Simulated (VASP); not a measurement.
VASP runs on SiSnPd$_{5}$ (space group P4/mmm) share one base input (PBEsol GGA, plane waves, VASP's PBE PAW potentials (set 64)) and change the settings named in each case.

File KPOINTS:
```
Automatic mesh
0
Gamma
7 7 4
0 0 0
```

INCAR:
```
SIGMA  =  0.05   # width (eV)
LREAL  =  .FALSE.   # projection in real space or not
PREC  =  Accurate
ISIF  =  2   # forces and stress, cell fixed
LWAVE  =  .FALSE.
LASPH  =  .TRUE.   # aspherical one-centre terms
ALGO  =  Normal
ISMEAR  =  0   # Gaussian
LCHARG  =  .FALSE.
LMAXMIX  =  4
NELM  =  100
ENCUT  =  300
GGA  =  PS   # PBEsol
SYSTEM  =  SiSnPd5
EDIFF  =  1E-6
```

### POSCAR
```
SiSnPd5
1
    3.9816200000     0.0000000000     0.0000000000
    0.0000000000     3.9816200000     0.0000000000
    0.0000000000     0.0000000000     6.9375100000
Si Sn Pd
1 1 5
Direct
  0.0000000000   0.0000000000   0.5000000000
  0.5000000000   0.5000000000   0.0000000000
  0.0000000000   0.0000000000   0.0000000000
  0.5000000000   0.0000000000   0.7047900000
  0.5000000000   0.0000000000   0.2952100000
  0.0000000000   0.5000000000   0.7047900000
  0.0000000000   0.5000000000   0.2952100000
```

POTCAR, in this order: Si Sn_d Pd (PBE.64 set). Program: vasp_std.

```
change                                                                                                                                                                          E (eV/atom)  P (GPa)  largest force (eV/Å)  −TS (eV)
------------------------------------------------------------------------------------------------------------------------------------------------------------------------------  -----------  -------  --------------------  --------
base run                                                                                                                                                                            -6.3361    -4.02                 0.016   -0.0023
GGA removed, POTCAR Si Sn_d Pd (LDA.64 set)                                                                                                                                             [?]      [?]                   [?]       [?]
GGA_COMPAT = .FALSE., LNONCOLLINEAR = .TRUE., LSORBIT = .TRUE., MAGMOM = 0.0 0.0 0.0 0.0 0.0 0.0 0.0 0.0 0.0 0.0 0.0 0.0 0.0 0.0 0.0 0.0 0.0 0.0 0.0 0.0 0.0, program vasp_ncl          [?]      [?]                   [?]       [?]
KPOINTS 5×5×3 Γ-centred mesh                                                                                                                                                        -6.3393    -4.10                 0.020   -0.0029
```

Question: What belongs in the gaps?

Answer: 
- GGA removed, POTCAR Si Sn_d Pd (LDA.64 set), E (eV/atom): -6.7711
- GGA removed, POTCAR Si Sn_d Pd (LDA.64 set), P (GPa): -8.17
- GGA removed, POTCAR Si Sn_d Pd (LDA.64 set), largest force (eV/Å): 0.027
- GGA removed, POTCAR Si Sn_d Pd (LDA.64 set), −TS (eV): -0.0026
- GGA_COMPAT = .FALSE., LNONCOLLINEAR = .TRUE., LSORBIT = .TRUE., MAGMOM = 0.0 0.0 0.0 0.0 0.0 0.0 0.0 0.0 0.0 0.0 0.0 0.0 0.0 0.0 0.0 0.0 0.0 0.0 0.0 0.0 0.0, program vasp_ncl, E (eV/atom): -6.3669
- GGA_COMPAT = .FALSE., LNONCOLLINEAR = .TRUE., LSORBIT = .TRUE., MAGMOM = 0.0 0.0 0.0 0.0 0.0 0.0 0.0 0.0 0.0 0.0 0.0 0.0 0.0 0.0 0.0 0.0 0.0 0.0 0.0 0.0 0.0, program vasp_ncl, P (GPa): -4.01
- GGA_COMPAT = .FALSE., LNONCOLLINEAR = .TRUE., LSORBIT = .TRUE., MAGMOM = 0.0 0.0 0.0 0.0 0.0 0.0 0.0 0.0 0.0 0.0 0.0 0.0 0.0 0.0 0.0 0.0 0.0 0.0 0.0 0.0 0.0, program vasp_ncl, largest force (eV/Å): 0.018
- GGA_COMPAT = .FALSE., LNONCOLLINEAR = .TRUE., LSORBIT = .TRUE., MAGMOM = 0.0 0.0 0.0 0.0 0.0 0.0 0.0 0.0 0.0 0.0 0.0 0.0 0.0 0.0 0.0 0.0 0.0 0.0 0.0 0.0 0.0, program vasp_ncl, −TS (eV): -0.0024

Energies of different potentials or functionals have different zeros. At this cut-off the stress carries a Pulay error, which pulls relaxed volumes low. Unless said otherwise, spin-orbit coupling is left out, though it shifts the bands of the heavy elements here.

The structure comes from a computed database's SiSnPd5 entry (P4/mmm); how it stands against other phases isn't given here. The cell was not relaxed at this level.
